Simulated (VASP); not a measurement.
# Si (a cell with a defect) in VASP: single point with PBE

Aim: the single point of Si (a cell with a defect) with PBE.

All numbers are computed with VASP 6.6.1; they aren't measurements. Logs are shortened: lines on timing, memory, paths and dates and some standing lists are left out, and cuts for length are marked.

## (1) The cell of the first run

The cell holds a defect, 17 atoms: a = 7.679 Å, b = 7.679 Å, c = 7.679 Å, α = 60.00°, β = 60.00°, γ = 60.00°.

## (2) Single point, PBE

Input file INCAR:

```
ALGO = Normal
EDIFF = 1E-6
ENCUT = 520
GGA = PE
ISIF = 2
ISMEAR = 0
LASPH = T
LCHARG = F
LREAL = Auto
LWAVE = F
NBANDS = 48
NELM = 100
PREC = Accurate
SIGMA = 0.05
```

Input file KPOINTS:

```
k-points
0
Gamma
  2 2 2
```

Input file POSCAR:

```
Si
1.0
    0.0000000000      5.4300000000      5.4300000000
    5.4300000000      0.0000000000      5.4300000000
    5.4300000000      5.4300000000      0.0000000000
Si
17
Direct
   -0.0089129834      0.0131851750     -0.0018783610
    0.1351430939      0.1268220994      0.1117528545
    0.0583640884     -0.0192917127      0.4808193370
    0.1351695212      0.1267518416      0.6268989871
   -0.0099957643      0.4982710866     -0.0014530387
    0.0667698895      0.6443477901      0.1447218232
   -0.0091650092      0.4979233886      0.5135311234
    0.1346930018      0.6117123389      0.6271537753
    0.5070320442      0.0093863720     -0.0255594843
    0.6192727440      0.1511604052      0.1140832413
    0.5069509208      0.0096463168      0.5089732044
    0.6801552486      0.1063931860      0.6067075506
    0.4451020258      0.5185228361      0.0184101289
    0.6180090239      0.6158605893      0.1161381215
    0.5065266114      0.4738658379      0.5096308471
    0.6190291897      0.6141262431      0.6509039595
    0.5633841621      0.8125147330      0.3129983425
```

Potentials or basis: VASP PAW PBE potentials, release 64 (Si).

The run is started by

```
$ cat potpaw_PBE.64/Si/POTCAR > POTCAR
$ mpirun -np 1 vasp_std > vasp.out
```

OUTCAR:

```text
EDIFF = 1E-6
   ENCUT = 520
   GGA = PE
   ISIF = 2
   ISMEAR = 0
   LASPH = T
   LREAL = Auto
   NELM = 100
   PREC = Accurate

 ion  position               nearest neighbor table
   1  0.991  0.013  0.998-   4 2.33   2 2.33  10 2.33   6 2.33
   2  0.135  0.127  0.112-   1 2.33   5 2.33   9 2.33   3 2.33
   3  0.058  0.981  0.481-   4 2.33   8 2.33   2 2.33  12 2.37
   4  0.135  0.127  0.627-   7 2.33   1 2.33  11 2.33   3 2.33
   5  0.990  0.498  0.999-   8 2.33   2 2.33  14 2.33   6 2.33
   6  0.067  0.644  0.145-   7 2.33   1 2.33   5 2.33  13 2.37
   7  0.991  0.498  0.514-   4 2.33   8 2.33  16 2.33   6 2.33
   8  0.135  0.612  0.627-   7 2.33   5 2.33  15 2.33   3 2.33
   9  0.507  0.009  0.974-  12 2.33   2 2.33  17 2.40  14 2.47  10 2.47
  10  0.619  0.151  0.114-  13 2.33   1 2.33  17 2.40   9 2.47  11 2.48
  11  0.507  0.010  0.509-  12 2.33   4 2.33  17 2.39  10 2.48  16 2.48
  12  0.680  0.106  0.607-  15 2.33  11 2.33   9 2.33   3 2.37
  13  0.445  0.519  0.018-  10 2.33  16 2.33  14 2.33   6 2.37
  14  0.618  0.616  0.116-  13 2.33   5 2.33  17 2.40  15 2.47   9 2.47
  15  0.507  0.474  0.510-  12 2.33   8 2.33  17 2.40  14 2.47  16 2.47
  16  0.619  0.614  0.651-  13 2.33   7 2.33  17 2.40  15 2.47  11 2.48
  17  0.563  0.813  0.313-  11 2.39  16 2.40  14 2.40  10 2.40   9 2.40  15 2.40

  LATTYP: Found a face centered cubic cell.
 ALAT       =    10.8600000000

  Lattice vectors:

 A1 = (   0.0000000000,   5.4300000000,   5.4300000000)
 A2 = (   5.4300000000,   0.0000000000,   5.4300000000)
 A3 = (   5.4300000000,   5.4300000000,   0.0000000000)

Analysis of symmetry for initial positions (statically):
=====================================================================
 Subroutine PRICEL returns:
 Original cell was already a primitive cell.

 Routine SETGRP: Setting up the symmetry group for a
 face centered cubic supercell.

 Subroutine GETGRP returns: Found  1 space group operations
 (whereof  1 operations were pure point group operations)
 out of a pool of 48 trial point group operations.

The static configuration has the point symmetry C_1 .

Analysis of symmetry for dynamics (positions and initial velocities):
=====================================================================
 Subroutine PRICEL returns:
 Original cell was already a primitive cell.

 Routine SETGRP: Setting up the symmetry group for a
 face centered cubic supercell.

 Subroutine GETGRP returns: Found  1 space group operations
 (whereof  1 operations were pure point group operations)
 out of a pool of 48 trial point group operations.

The dynamic configuration has the point symmetry C_1 .

 Subroutine INISYM returns: Found  1 space group operations
 (whereof  1 operations are pure point group operations),
 and found     1 'primitive' translations

----------------------------------------------------------------------------------------

                                     Primitive cell

  volume of cell :     320.2060

  direct lattice vectors                    reciprocal lattice vectors
     0.000000000  5.430000000  5.430000000    -0.092081031  0.092081031  0.092081031
     5.430000000  0.000000000  5.430000000     0.092081031 -0.092081031  0.092081031
     5.430000000  5.430000000  0.000000000     0.092081031  0.092081031 -0.092081031

  length of vectors
     7.679179644  7.679179644  7.679179644     0.159489025  0.159489025  0.159489025

  position of ions in fractional coordinates (direct lattice)
     0.991087017  0.013185175  0.998121639
     0.135143094  0.126822099  0.111752854
     0.058364088  0.980708287  0.480819337
     0.135169521  0.126751842  0.626898987
     0.990004236  0.498271087  0.998546961
     0.066769890  0.644347790  0.144721823
[... 9 lines left out ...]
     0.619029190  0.614126243  0.650903959
     0.563384162  0.812514733  0.312998343

  ion indices of the primitive-cell ions
   primitive index   ion index
                 1           1
                 2           2
                 3           3
                 4           4
                 5           5
                 6           6
[... 9 lines left out ...]
                16          16
                17          17

----------------------------------------------------------------------------------------

 KPOINTS: k-points

Automatic generation of k-mesh.
 Grid dimensions read from file:
 generate k-points for:    2    2    2

 Generating k-lattice:

  Cartesian coordinates                     Fractional coordinates (reciprocal lattice)
    -0.046040516  0.046040516  0.046040516     0.500000000  0.000000000  0.000000000
     0.046040516 -0.046040516  0.046040516     0.000000000  0.500000000  0.000000000
     0.046040516  0.046040516 -0.046040516     0.000000000  0.000000000  0.500000000

  Length of vectors
     0.079744512  0.079744512  0.079744512

  Shift w.r.t. Gamma in fractional coordinates (k-lattice)
     0.000000000  0.000000000  0.000000000

 Subroutine IBZKPT returns following result:
 ===========================================

 Found      8 irreducible k-points:

 Following reciprocal coordinates:
            Coordinates               Weight
  0.000000  0.000000  0.000000      1.000000
  0.500000  0.000000  0.000000      1.000000
  0.000000  0.500000  0.000000      1.000000
  0.000000  0.000000  0.500000      1.000000
  0.500000  0.500000  0.500000      1.000000
  0.500000  0.500000  0.000000      1.000000
  0.000000  0.500000  0.500000      1.000000
  0.500000  0.000000  0.500000      1.000000
   k-points           NKPTS =      8   k-points in BZ     NKDIM =      8   number of bands    NBANDS=     48
   number of dos      NEDOS =    301   number of ions     NIONS =     17
   total plane-waves  NPLWV = 216000
   dimension x,y,z NGX =    60 NGY =   60 NGZ =   60
   dimension x,y,z NGXF=   120 NGYF=  120 NGZF=  120
   ions per type =              17
   NGX,Y,Z   is equivalent  to a cutoff of  12.99, 12.99, 12.99 a.u.
   NGXF,Y,Z  is equivalent  to a cutoff of  25.98, 25.98, 25.98 a.u.
 SYSTEM =  unknown system
   PREC   = accura    normal or accurate (medium, high low for compatibility)
   ISTART =      0    job   : 0-new  1-cont  2-samecut
   ICHARG =      2    charge: 1-file 2-atom 10-const
   ISPIN  =      1    spin polarized calculation?
   LNONCOLLINEAR =      F non collinear calculations
   LSORBIT =      F    spin-orbit coupling
   LASPH  =      T    aspherical Exc in radial PAW
   ENCUT  =  520.0 eV  38.22 Ry    6.18 a.u.  14.28 14.28 14.28*2*pi/ulx,y,z
   NELM   =    100;   NELMIN=  2; NELMDL= -5     # of ELM steps
   EDIFF  = 0.1E-05   stopping-criterion for ELM
   LREAL  =      T    real-space projection
   EDIFFG = 0.1E-04   stopping-criterion for IOM
   NSW    =      0    number of steps for IOM
   IBRION =     -1    ionic relax: 0-MD 1-quasi-New 2-CG
   NFREE  =      0    steps in history (QN), initial steepest desc. (CG)
   ISIF   =      2    stress and relaxation
   ISYM   =      2    0-nonsym 1-usesym 2-fastsym
   POTIM  = 0.5000    time-step for ionic-motion
   TEBEG  =    0.0;   TEEND  =   0.0 temperature during run
   PSTRESS=    0.0 pullay stress
   NELECT =      68.0000    total number of electrons
   NUPDOWN=      -1.0000    fix difference up-down
   EMIN   =  10.00;   EMAX   =-10.00  energy-range for DOS
   EFERMI =   0.00;   METHOD = LEGACY
   ISMEAR =     0;   SIGMA  =   0.05  broadening in eV -4-tet -1-fermi 0-gaus
   EFERMI_NEDOS =   21; number of points for ismear=-14 and -15
   IALGO  =     38    algorithm
   IMIX   =      4    mixing-type and parameters
     AMIX     =   0.40;   BMIX     =  1.00
     AMIX_MAG =   1.60;   BMIX_MAG =  1.00
  volume/ion in A,a.u.               =      18.84       127.11
  Fermi-wavevector in a.u.,A,eV,Ry     =   0.976715  1.845724 12.979587  0.953973
  Thomas-Fermi vector in A             =   2.107356
   LORBIT       =      0    0 simple, 1 ext, 2 COOP (PROOUT), +10 PAW based schemes
   GGA     = PE    functional components
   LHFCALC =     F    Hartree Fock is set to
   AEXX    =    0.0000 exact exchange contribution
   IVDW    =     0    specifies the selected vdW correction
   LEPSILON=     F    determine dielectric tensor
   LRPA    =     F    only Hartree local field effects (RPA)
 non-spin polarized calculation
 Gauss-broadening in eV      SIGMA  =   0.05
  energy-cutoff  :      520.00
  volume of cell :      320.21
 maximum number of plane-waves:      8646
 NGX is ok and might be reduce to    60
   NGX = 29   NGY = 29   NGZ = 29

 number of electron      68.0000000 magnetization

 Free energy of the ion-electron system (eV)
  ---------------------------------------------------
  ext. energy  EPLUGINS =         0.00000000
  ---------------------------------------------------
  free energy    TOTEN  =       -87.68426172 eV

  energy without entropy =      -87.67663991  energy(sigma->0) =      -87.68045081

 E-fermi :   6.7060     XC(G=0):  -9.6924

 val. band max:        6.6918432896   @ k =   0.5000   0.0000   0.0000
 cond. band min:       6.7316158020   @ k =   0.0000   0.0000   0.0000
 fundamental gap:      0.0397725124
 Fermi energy:         6.7060397839

 k-point     1 :       0.0000    0.0000    0.0000
  band No.  band energies     occupation
      1      -6.2125      2.00000
      2      -3.8810      2.00000
      3      -3.6301      2.00000
      4      -3.6280      2.00000
      5      -3.3816      2.00000
      6      -2.5252      2.00000
[... 38 lines left out ...]
     45       8.7444      0.00000
     46       8.8305      0.00000

 k-point     2 :       0.5000    0.0000    0.0000
  band No.  band energies     occupation
      1      -5.8118      2.00000
      2      -4.8715      2.00000
      3      -3.4026      2.00000
      4      -3.4005      2.00000
      5      -3.3517      2.00000
      6      -2.9943      2.00000
[... 286 lines left out ...]
 k-point     8 :       0.5000    0.0000    0.5000
  band No.  band energies     occupation
      1      -5.6029      2.00000
      2      -4.7013      2.00000
      3      -4.0673      2.00000
      4      -3.8773      2.00000
      5      -3.7924      2.00000
      6      -3.6129      2.00000
[... 38 lines left out ...]
     45      10.4119      0.00000
     46      10.4216      0.00000
 [bands above 46 left out]

------------------------ aborting loop because EDIFF is reached ----------------------------------------

  FORCE on cell =-STRESS in cart. coord.  units (eV):
  Direction    XX          YY          ZZ          XY          YZ          ZX
  --------------------------------------------------------------------------------------
  -------------------------------------------------------------------------------------
  Total        9.4229783      9.3689968      9.3266667      0.8808575     -0.8535892      0.8725331
  in kB       47.1486528     46.8785519     46.6667500      4.4074435     -4.2710044      4.3657919
  external PRESSURE =      46.8979849 kB  Pullay stress =       0.0000000 kB

 VOLUME and BASIS-vectors are now :
 -----------------------------------------------------------------------------
  energy-cutoff  :      520.00
  volume of cell :      320.21
      direct lattice vectors                 reciprocal lattice vectors
     0.000000000  5.430000000  5.430000000    -0.092081031  0.092081031  0.092081031
     5.430000000  0.000000000  5.430000000     0.092081031 -0.092081031  0.092081031
     5.430000000  5.430000000  0.000000000     0.092081031  0.092081031 -0.092081031

 POSITION                                       TOTAL-FORCE (eV/Angst)
 -----------------------------------------------------------------------------------
      5.49140     10.80140      5.45320         0.014714     -0.008131      0.005008
      1.29546      1.34064      1.42247        -0.000039     -0.010789      0.008608
      7.93609      2.92777      5.64216        -0.007005     -0.007593     -0.004722
      4.09232      4.13803      1.42223         0.001430      0.012130      0.010088
      8.12772     10.79783      8.08134        -0.016955     -0.004372     -0.007491
      4.28465      1.14840      3.86137        -0.012276     -0.003352      0.004169
[... 9 lines left out ...]
      6.86911      6.89574      6.69603         0.014083     -0.019512      0.010473
      6.11154      4.75876      7.47113        -0.017452     -0.012556     -0.006123
 -----------------------------------------------------------------------------------
    total drift:                               -0.011445      0.005997      0.004506

  FREE ENERGIE OF THE ION-ELECTRON SYSTEM (eV)
  ---------------------------------------------------
  free  energy   TOTEN  =       -87.6842617188 eV

  energy  without entropy=      -87.6766399064  energy(sigma->0) =      -87.68045081
```

It took 2.6 min on 1 thread of Intel Xeon Platinum 8375C at 2.90GHz (Ice Lake), shared host; peak memory 0.47 GiB.

Results:

```
Free energy            : -87.6843 eV
Pressure               : 4.7 GPa
Largest force          : 0.032 eV/Å
Band gap on the k mesh : 0.04 eV
```

Forces on the atoms (eV/Å):
```
Si   0.015 -0.008  0.005
Si   0.000 -0.011  0.009
Si  -0.007 -0.008 -0.005
Si   0.001  0.012  0.010
Si  -0.017 -0.004 -0.007
Si  -0.012 -0.003  0.004
Si   0.016  0.003 -0.010
Si  -0.003  0.012 -0.006
Si   0.014  0.008  0.001
Si   0.007  0.017 -0.026
Si  -0.013  0.011  0.000
Si   0.001 -0.002 -0.005
Si  -0.001  0.002  0.004
Si  -0.016  0.003 -0.002
Si   0.020  0.000  0.024
Si   0.014 -0.020  0.010
Si  -0.017 -0.013 -0.006
```

Levels at points of the mesh, in eV from the valence-band top:
```tsv
k point	band 30	band 31	band 32	band 33	band 34	band 35	band 36	band 37	band 38	band 39
(0.00, 0.00, 0.00)	-1.40	-1.28	-0.62	-0.61	-0.43	0.04	0.06	0.36	0.36	0.89
(0.50, 0.00, 0.00)	-1.34	-1.32	-1.20	-1.20	0.00	0.49	0.51	1.29	1.30	1.32
(0.00, 0.50, 0.00)	-1.36	-1.32	-1.28	-0.77	-0.26	0.35	0.71	1.01	1.19	1.42
(0.00, 0.00, 0.50)	-1.37	-1.32	-1.28	-0.77	-0.26	0.35	0.70	1.02	1.19	1.42
(0.50, 0.50, 0.50)	-1.37	-1.32	-1.29	-0.77	-0.26	0.35	0.70	1.02	1.20	1.41
(0.50, 0.50, 0.00)	-1.82	-1.80	-1.64	-0.34	-0.20	0.58	1.51	1.56	1.70	2.07
(0.00, 0.50, 0.50)	-1.82	-1.80	-1.65	-0.35	-0.20	0.58	1.51	1.56	1.70	2.08
(0.50, 0.00, 0.50)	-1.82	-1.80	-1.64	-0.34	-0.20	0.58	1.51	1.56	1.70	2.07
```

Caveat: the k points lie up to 0.50 Å⁻¹ apart.
